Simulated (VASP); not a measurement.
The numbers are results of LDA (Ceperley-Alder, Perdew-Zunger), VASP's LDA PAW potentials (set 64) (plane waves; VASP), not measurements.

VASP ran on this input.

**KPOINTS**
```
Regular mesh
0
G
  9 9 6
```

### POSCAR
```
PtS2
1
    3.5604567707    -0.0000000000    -0.0000000000
   -1.7802283854     3.0834460211     0.0000000000
    0.0000000000    -0.0000000000     4.5434065851
Pt S
1 2
Direct
  0.0000000000   0.0000000000   0.0000000000
  0.6666670000   0.3333330000   0.7382256752
  0.3333330000   0.6666670000   0.2617743248
```

**INCAR**
```
LWAVE=.FALSE.
SIGMA=0.1   ! width (eV)
SYSTEM=PtS2
NELM=100   ! most electronic steps
NSW=60   ! most ionic steps
LCHARG=.FALSE.
IBRION=2   ! conjugate gradients
PREC=Accurate
EDIFF=1E-6
LASPH=.TRUE.   ! aspherical one-centre terms
ENCUT=400   ! plane-wave cut-off (eV)
LMAXMIX=6
ISIF=3   ! ions, shape and volume
LREAL=.FALSE.   ! projection in real space or not
ALGO=Normal
EDIFFG=-0.02   ! ionic stop
ISMEAR=1   ! Methfessel-Paxton
```

POTCAR, in this order: Pt S (LDA.64 set). Program: vasp_std.

What VASP printed:

File OUTCAR:
```
 ion  position               nearest neighbor table
   1  0.000  0.000  0.000-   2 2.37   3 2.37   2 2.37   3 2.37   2 2.37   3 2.37
   2  0.667  0.333  0.738-   1 2.37   1 2.37   1 2.37
   3  0.333  0.667  0.262-   1 2.37   1 2.37   1 2.37
  LATTYP: Found a hexagonal cell.
 ALAT       =     3.5604567707
 C/A-ratio  =     1.2760740764
 Subroutine PRICEL returns:
 Original cell was already a primitive cell.
 Subroutine GETGRP returns: Found 12 space group operations
The static configuration has the point symmetry D_3d.
The dynamic configuration has the point symmetry D_3d.
 Subroutine INISYM returns: Found 12 space group operations
 Subroutine IBZKPT returns following result:
 Found     62 irreducible k-points:

 Following reciprocal coordinates:
            Coordinates               Weight
  0.000000  0.000000  0.000000      1.000000
  0.111111  0.000000  0.000000      6.000000
  0.222222  0.000000  0.000000      6.000000
  0.333333  0.000000  0.000000      6.000000
  0.444444  0.000000  0.000000      6.000000
  0.111111  0.111111  0.000000      6.000000
  0.222222  0.111111  0.000000     12.000000
...
```

**OSZICAR**
```
       N       E                     dE             d eps       ncg     rms          rms(c)
DAV:   1     0.908949514021E+02    0.90895E+02   -0.92529E+03  1948   0.106E+03
DAV:   2    -0.158739337696E+02   -0.10677E+03   -0.10449E+03  2434   0.224E+02
DAV:   3    -0.194828992364E+02   -0.36090E+01   -0.35952E+01  2336   0.452E+01
DAV:   4    -0.195176006936E+02   -0.34701E-01   -0.34697E-01  2413   0.485E+00
DAV:   5    -0.195181658962E+02   -0.56520E-03   -0.56519E-03  2399   0.580E-01    0.195E+01
DAV:   6    -0.184843374827E+02    0.10338E+01   -0.75420E+00  1895   0.279E+01    0.126E+01
DAV:   7    -0.182529288318E+02    0.23141E+00   -0.13542E+00  1881   0.128E+01    0.585E+00
DAV:   8    -0.182179888544E+02    0.34940E-01   -0.84783E-02  2189   0.230E+00    0.128E+00
DAV:   9    -0.182131308221E+02    0.48580E-02   -0.11102E-02  2231   0.115E+00    0.247E-01
DAV:  10    -0.182131467395E+02   -0.15917E-04   -0.14999E-03  2217   0.293E-01    0.815E-02
DAV:  11    -0.182131509429E+02   -0.42034E-05   -0.50134E-05  2378   0.689E-02    0.386E-02
DAV:  12    -0.182131497055E+02    0.12374E-05   -0.59580E-06  2144   0.259E-02    0.862E-03
DAV:  13    -0.182131495141E+02    0.19142E-06   -0.94779E-07  1210   0.873E-03
   1 F= -.18213150E+02 E0= -.18213337E+02  d E =-.182131E+02
```

### OUTCAR
```
------------------------ aborting loop because EDIFF is reached ----------------------------------------
  FORCE on cell =-STRESS in cart. coord.  units (eV):
  Direction    XX          YY          ZZ          XY          YZ          ZX
  --------------------------------------------------------------------------------------
  Total       -0.0095077     -0.0095077     -0.0406243      0.0000000     -0.0000000      0.0000000
  in kB       -0.3053953     -0.3053953     -1.3048867      0.0000000     -0.0000000      0.0000000
  external PRESSURE =      -0.6385591 kB  Pullay stress =       0.0000000 kB
  volume of cell :       49.88
      direct lattice vectors                 reciprocal lattice vectors
     3.560456771  0.000000000  0.000000000     0.280862840  0.162156236  0.000000000
    -1.780228385  3.083446021  0.000000000     0.000000000  0.324312472  0.000000000
     0.000000000  0.000000000  4.543406585     0.000000000  0.000000000  0.220099166
 POSITION                                       TOTAL-FORCE (eV/Angst)
 -----------------------------------------------------------------------------------
      0.00000      0.00000      0.00000         0.000000      0.000000      0.000000
      1.78023      1.02781      3.35406         0.000000      0.000000      0.016877
     -0.00000      2.05563      1.18935        -0.000000     -0.000000     -0.016877
 -----------------------------------------------------------------------------------
    total drift:                               -0.000000     -0.000000      0.000000
  FREE ENERGIE OF THE ION-ELECTRON SYSTEM (eV)
  ---------------------------------------------------
  free  energy   TOTEN  =       -18.2131495141 eV

  energy  without entropy=      -18.2137120688  energy(sigma->0) =      -18.21333703

 reached required accuracy - stopping structural energy minimisation
```
(Selected blocks of OUTCAR.)

### OUTCAR
```
 val. band max:        8.2898213180   @ k =   0.0000   0.1111   0.1667

 cond. band min:       8.5497315299   @ k =   0.2222   0.1111   0.5000


 Fermi energy:         8.4894754629

 k-point     1 :       0.0000    0.0000    0.0000
  band No.  band energies     occupation
      1      -7.8313      2.00000
      2      -4.0259      2.00000
      3       0.4712      2.00000
      4       1.0367      2.00000
      5       1.0367      2.00000
      6       4.0045      2.00000
      7       4.0045      2.00000
      8       5.8850      2.00000
      9       6.7748      2.00000
     10       6.7748      2.00000
     11       8.5816     -0.02987
     12       9.4792     -0.00000
     13       9.4792     -0.00000
     14      11.6497      0.00000
     15      13.4729      0.00000

 k-point     2 :       0.1111    0.0000    0.0000
  band No.  band energies     occupation
      1      -7.6702      2.00000
      2      -4.1639      2.00000
      3       0.6479      2.00000
      4       1.1432      2.00000
      5       1.2384      2.00000
      6       3.7645      2.00000
      7       3.8873      2.00000
      8       5.4545      2.00000
      9       6.5701      2.00000
     10       6.6697      2.00000
     11       8.0015      2.00000
     12       9.5706     -0.00000
     13       9.6334     -0.00000
     14      12.5089      0.00000
     15      14.0610      0.00000

 k-point     3 :       0.2222    0.0000    0.0000
  band No.  band energies     occupation
      1      -7.2136      2.00000
      2      -4.4929      2.00000
      3       1.1253      2.00000
      4       1.4206      2.00000
      5       1.7281      2.00000
      6       2.9459      2.00000
      7       3.6808      2.00000
      8       4.7474      2.00000
      9       6.2364      2.00000
     10       6.2567      2.00000
     11       7.0639      2.00000
     12       9.8172     -0.00000
     13       9.9299     -0.00000
     14      13.4002      0.00000
     15      14.7502      0.00000
...
```

The "val. band max" and "cond. band min" lines don't bound a gap here: band 11 lies above the Fermi energy at k-point 1 and below it at k-point 2, so PtS2 is metallic in this run.

Unless said otherwise, spin-orbit coupling is left out, though it shifts the bands of the heavy elements here.

The structure comes from a computed database's PtS2 entry (P-3m1); how it stands against other phases isn't given here. It was relaxed first, which changed the volume by -18 %. The start is the result of an earlier pass.
